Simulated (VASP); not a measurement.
Method: PBE GGA, VASP's PBE PAW potentials (set 64) (plane waves; VASP).

VASP ran on this input.

**POSCAR**
```
C35Si36
1
    4.6409808259    -8.0384148410     0.0000000000
    4.6409808259     8.0384148410     0.0000000000
    0.0000000000     0.0000000000    10.1276834097
Si C
36 35
Direct
  0.0000000000   0.0000000000   0.0000000000
  0.0000000000   0.0000000000   0.5000000000
  0.2222220000   0.1111110000   0.7501800000
  0.1111110000   0.2222220000   0.2501800000
  0.0000000000   0.3333330000   0.0000000000
  0.0000000000   0.3333330000   0.5000000000
  0.2222220000   0.4444440000   0.7501800000
  0.1111110000   0.5555560000   0.2501800000
  0.0000000000   0.6666670000   0.0000000000
  0.0000000000   0.6666670000   0.5000000000
  0.2222220000   0.7777780000   0.7501800000
  0.1111110000   0.8888890000   0.2501800000
  0.3333330000   0.0000000000   0.0000000000
  0.3333330000   0.0000000000   0.5000000000
  0.5555560000   0.1111110000   0.7501800000
  0.4444440000   0.2222220000   0.2501800000
  0.3333330000   0.3333330000   0.0000000000
  0.3300310000   0.3332480000   0.4969770000
  0.5564400000   0.4404130000   0.7549570000
  0.4444440000   0.5555560000   0.2501800000
  0.3333330000   0.6666670000   0.0000000000
  0.3333330000   0.6666670000   0.5000000000
  0.5555560000   0.7777780000   0.7501800000
  0.4444440000   0.8888890000   0.2501800000
  0.6666670000   0.0000000000   0.0000000000
  0.6666670000   0.0000000000   0.5000000000
  0.8888890000   0.1111110000   0.7501800000
  0.7777780000   0.2222220000   0.2501800000
  0.6666670000   0.3333330000   0.0000000000
  0.6635520000   0.3261800000   0.5007350000
  0.8888890000   0.4444440000   0.7501800000
  0.7777780000   0.5555560000   0.2501800000
  0.6666670000   0.6666670000   0.0000000000
  0.6618640000   0.6617280000   0.5027270000
  0.8888890000   0.7777780000   0.7501800000
  0.7777780000   0.8888890000   0.2501800000
  0.0000000000   0.0000000000   0.8121600000
  0.0000000000   0.0000000000   0.3121600000
  0.2185570000   0.1135390000   0.5656620000
  0.1111110000   0.2222220000   0.0632900000
  0.0000000000   0.3333330000   0.8121600000
  0.0000000000   0.3333330000   0.3121600000
  0.2160780000   0.4405860000   0.5642800000
  0.1111110000   0.5555560000   0.0632900000
  0.0000000000   0.6666670000   0.8121600000
  0.0000000000   0.6666670000   0.3121600000
  0.2222220000   0.7777780000   0.5632900000
  0.1111110000   0.8888890000   0.0632900000
  0.3333330000   0.0000000000   0.8121600000
  0.3333330000   0.0000000000   0.3121600000
  0.5524790000   0.1052940000   0.5598400000
  0.4444440000   0.2222220000   0.0632900000
  0.3282700000   0.3277070000   0.8157270000
  0.3381960000   0.3328560000   0.3101390000
  0.4444440000   0.5555560000   0.0632900000
  0.3333330000   0.6666670000   0.8121600000
  0.3333330000   0.6666670000   0.3121600000
  0.5596090000   0.7761190000   0.5594110000
  0.4444440000   0.8888890000   0.0632900000
  0.6666670000   0.0000000000   0.8121600000
  0.6666670000   0.0000000000   0.3121600000
  0.8888890000   0.1111110000   0.5632900000
  0.7777780000   0.2222220000   0.0632900000
  0.6678280000   0.3297450000   0.8095640000
  0.6648630000   0.3314210000   0.3160910000
  0.8938110000   0.4461390000   0.5644810000
  0.7777780000   0.5555560000   0.0632900000
  0.6624090000   0.6662080000   0.8157370000
  0.6608320000   0.6652390000   0.3090590000
  0.8833370000   0.7735420000   0.5670110000
  0.7777780000   0.8888890000   0.0632900000
```

### KPOINTS
```
Automatic mesh
0
Gamma
1 1 1
0 0 0
```

INCAR:
```
SYSTEM = C35Si36
PREC = Normal
ENCUT = 400
EDIFF = 1E-5
NELM = 100
ALGO = Fast
LREAL = Auto
LASPH = .TRUE.
ISMEAR = 0
SIGMA = 0.05
GGA = PE
LWAVE = .TRUE.
LCHARG = .FALSE.
NELMIN = 4
ISYM = 0
NELECT = 282.0
IBRION = 2
ISIF = 2
NSW = 60
EDIFFG = -0.03
```

POTCAR, in this order: Si C (PBE.64 set). Program: vasp_gam.

Problem. What will the output report for the largest plane-wave count and the FFT grid (NGX, NGY, NGZ)?

Solution. 
| Item | Value |
|---|---|
| largest plane-wave count | 6857 |
| FFT grid (NGX, NGY, NGZ) | 48 × 48 × 50 |

The cell is a supercell with a defect, built from SiC (4h): vac_C, charge +2. The run is not spin-polarised, so no state with unpaired spins was tried.
